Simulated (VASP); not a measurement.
## A VASP 6.6.1 single-point calculation on LaBi

INCAR

```
LREAL = .FALSE.
NBANDS = 20
LCHARG = .FALSE.
ENCUT = 250
PREC = Accurate
IBRION = -1
ISMEAR = -1
LASPH = .TRUE.
NELM = 86
IVDW = 12
SIGMA = 0.02
NSW = 0
EDIFF = 1E-7
ISIF = 2
LWAVE = .FALSE.
GGA = PE
```

KPOINTS

```
KPOINTS created by Atomic Simulation Environment
0
Gamma
6 6 6
0 0 0
```

POSCAR

```
La Bi
 1.0000000000000000
     0.0000000000000000    3.6940207877352056    3.6940207877352056
     3.6940207877352056    0.0000000000000000    3.6940207877352056
     3.6940207877352056    3.6940207877352056    0.0000000000000000
 La  Bi
   1   1
Cartesian
  0.0000000000000000 -0.0000000000000000  0.0000000000000000
  1.8470103938676026  1.8470103938676026  1.8470103938676026
```

The recommended PBE PAW datasets give the neutral cell 26 valence electrons.

Command

```
mpirun -np 1 vasp_std
```

OSZICAR

```
N       E                     dE             d eps       ncg     rms          rms(c)
DAV:   1     0.227012206221E+03    0.22701E+03   -0.78362E+03   656   0.895E+02
DAV:   2     0.127286260571E+02   -0.21428E+03   -0.20782E+03   792   0.274E+02
DAV:   3    -0.860332780908E+01   -0.21332E+02   -0.20980E+02   696   0.119E+02
DAV:   4    -0.100978921140E+02   -0.14946E+01   -0.14901E+01  1196   0.271E+01
DAV:   5    -0.101334024324E+02   -0.35510E-01   -0.35498E-01  1012   0.356E+00    0.305E+00
DAV:   6    -0.987904932480E+01    0.25435E+00   -0.48234E-01  1016   0.266E+00    0.178E+00
DAV:   7    -0.982515590827E+01    0.53893E-01   -0.31694E-01  1252   0.268E+00    0.587E-01
DAV:   8    -0.983114745410E+01   -0.59915E-02   -0.21543E-02  1172   0.128E+00    0.240E-01
DAV:   9    -0.983289560261E+01   -0.17481E-02   -0.43656E-03  1036   0.526E-01    0.656E-02
DAV:  10    -0.983301498525E+01   -0.11938E-03   -0.72265E-04  1144   0.164E-01    0.283E-02
DAV:  11    -0.983314569792E+01   -0.13071E-03   -0.21630E-04  1176   0.754E-02    0.100E-02
DAV:  12    -0.983315645124E+01   -0.10753E-04   -0.45476E-05  1008   0.377E-02    0.325E-03
DAV:  13    -0.983315770712E+01   -0.12559E-05   -0.29753E-06  1096   0.124E-02    0.137E-03
DAV:  14    -0.983315799518E+01   -0.28806E-06   -0.40352E-07   772   0.388E-03    0.245E-04
DAV:  15    -0.983315799245E+01    0.27303E-08   -0.32303E-08   864   0.159E-03
   1 F= -.10435520E+02 E0= -.10435520E+02  d E =-.743513E-11
```

From OUTCAR

```
k-points           NKPTS =     16   k-points in BZ     NKDIM =     16   number of bands    NBANDS=     20

   NELECT =      26.0000    total number of electrons

   dimension x,y,z NGX =    28 NGY =   28 NGZ =   28
   dimension x,y,z NGXF=    56 NGYF=   56 NGZF=   56

  energy-cutoff  :      250.00
  volume of cell :      100.82
      direct lattice vectors                 reciprocal lattice vectors
     0.000000000  3.694020788  3.694020788    -0.135353867  0.135353867  0.135353867
     3.694020788  0.000000000  3.694020788     0.135353867 -0.135353867  0.135353867
     3.694020788  3.694020788  0.000000000     0.135353867  0.135353867 -0.135353867

 k-points in reciprocal lattice and weights: KPOINTS created by Atomic Simulation Env
   0.00000000  0.00000000  0.00000000       0.005
   0.16666667  0.00000000  0.00000000       0.037
   0.33333333  0.00000000  0.00000000       0.037
   0.50000000  0.00000000  0.00000000       0.019
   0.16666667  0.16666667  0.00000000       0.028
   0.33333333  0.16666667  0.00000000       0.111
   0.50000000  0.16666667  0.00000000       0.111
  -0.33333333  0.16666667  0.00000000       0.111
   ...

 E-fermi :   3.8746

 k-point     1 :       0.0000    0.0000    0.0000
  band No.  band energies     occupation
      1     -29.3315      2.00000
      2     -17.5087      2.00000
      3     -17.5086      2.00000
      4     -17.5086      2.00000
      5     -17.4608      2.00000
      6     -17.4608      2.00000
      7     -12.9579      2.00000
      8     -12.9579      2.00000
      9     -12.9579      2.00000
     10      -5.9760      2.00000
     11       2.5308      2.00000
     12       2.5308      2.00000
     13       2.5308      2.00000
     14       4.7059      0.00000
     15       5.4322      0.00000
     16       5.4322      0.00000
     17       5.4322      0.00000
     18       5.4975      0.00000
     19       5.4975      0.00000
     20       5.4975      0.00000

 k-point     2 :       0.1667    0.0000    0.0000
  band No.  band energies     occupation
      1     -29.3309      2.00000
      2     -17.5073      2.00000
      3     -17.5073      2.00000
      4     -17.5026      2.00000
      5     -17.4614      2.00000
      6     -17.4614      2.00000
      7     -12.9974      2.00000
      8     -12.9634      2.00000
      9     -12.9634      2.00000
     10      -5.8913      2.00000
     11       2.2831      2.00000
     12       2.6151      2.00000
     13       2.6151      2.00000
     14       5.0677      0.00000
     15       5.4089      0.00000
     16       5.4089      0.00000
     17       5.4238      0.00000
     18       5.4895      0.00000
     19       5.4895      0.00000
     20       5.4985      0.00000

 k-point     3 :       0.3333    0.0000    0.0000
  band No.  band energies     occupation
      1     -29.3295      2.00000
      2     -17.5043      2.00000
      3     -17.5043      2.00000
      4     -17.4902      2.00000
      5     -17.4614      2.00000
      6     -17.4614      2.00000
      7     -13.0749      2.00000
      8     -12.9741      2.00000
      9     -12.9741      2.00000
     10      -5.7256      2.00000
     11       2.1178      2.00000
     12       2.7672      2.00000
     13       2.7672      2.00000
     14       5.2653      0.00000
     15       5.3717      0.00000
     16       5.3717      0.00000
     17       5.4119      0.00000
     18       5.4865      0.00000
     19       5.4865      0.00000
     20       5.5006      0.00000

 ...

  Total      -0.72229    -0.72229    -0.72229     0.00000    -0.00000    -0.00000
  in kB     -11.47878   -11.47878   -11.47878     0.00000    -0.00000    -0.00000
  external pressure =      -11.48 kB  Pullay stress =        0.00 kB

 POSITION                                       TOTAL-FORCE (eV/Angst)
 -----------------------------------------------------------------------------------
      0.00000      0.00000      0.00000        -0.000000     -0.000000      0.000000
      1.84701      1.84701      1.84701         0.000000      0.000000     -0.000000
 -----------------------------------------------------------------------------------
    total drift:                               -0.000001     -0.000001     -0.000001

  FREE ENERGIE OF THE ION-ELECTRON SYSTEM (eV)
  ---------------------------------------------------
  free  energy   TOTEN  =       -10.4355200387 eV

  energy  without entropy=      -10.4355200387  energy(sigma->0) =      -10.43552004
```

It converged. Results: gap between bands v and c on the k mesh 1.25 eV; least direct gap on the k mesh 1.25 eV; pressure -1.1 GPa. Band v is the last that the valence electrons fill when counted band by band, and c is the next.

On sound settings PBE gives a gap of 1.25 eV on its mesh and a pressure of 0.2 GPa for the intended cell.

The run took about 8.9 s on one core of a shared host (Intel Xeon 6975P-C) and held 0.16 GiB at most.
